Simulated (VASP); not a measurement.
Input of a VASP 6.6.1 run:

Contents of INCAR:

```
PREC = Accurate
ENCUT = 520
EDIFF = 1E-7
ISMEAR = -1
SIGMA = 0.1
LREAL = F
LASPH = T
NELM = 100
ALGO = Fast
ISIF = 2
LWAVE = F
LCHARG = T
GGA = PE
LELF = T
LVHAR = T
NBANDS = 63
```

KPOINTS

```
Automatic mesh
0
Gamma
  3 3 2
```

The input POSCAR:

```
TlPdCl4
1.0
   -0.0278960000      6.6185400000     -0.0039350000
    6.5487660000     -0.0278960000     -0.0056340000
    3.2667000000      3.2996970000     -7.3388950000
Tl Cl Pd
2 8 2
Direct
    0.3745237874      0.1581579362      0.7476711667
    0.6557125287      0.8422455161      0.2427409794
    0.8190947284      0.4240600338      0.5362251004
    0.9292951098      0.6827257262      0.0863674636
    0.1720949531     -0.0587467231      0.6065874747
    0.5702185051      0.3447337112      0.0300723693
    0.2533404602      0.5769339702      0.3961743095
    0.0650022127      0.3460609478      0.9613855368
    0.8415554302      0.9766243965      0.4343197685
    0.4775927897      0.8070596766      0.9472011383
    0.8675264599      0.5901919364      0.7546985128
    0.0871003352      0.4022899099      0.2666897072
```

Potentials or basis: VASP PAW PBE potentials, release 64 (Tl_d, Cl, Pd).

Command:

```sh
$ cat potpaw_PBE.64/Tl_d/POTCAR potpaw_PBE.64/Cl/POTCAR potpaw_PBE.64/Pd/POTCAR > POTCAR
$ mpirun -np 1 vasp_std > vasp.out
```

(1) Predict the band gap on the k mesh.

(2) Estimate the largest force.

Answers

(1) none (metal or under the smearing width).

(2) 2.616 eV/Å.

Caveat: the k mesh is coarse (spacing up to 0.43 Å⁻¹), so the values aren't converged; forces of over 1 eV/Å show positions far from the minimum, so gaps and moduli don't describe the material at rest.

Timing: the PBE single point behind this (12 atoms in its input) took 4.6 min of wall time on one MPI rank of Intel Xeon 6975P-C (Granite Rapids). The host was shared with other jobs.
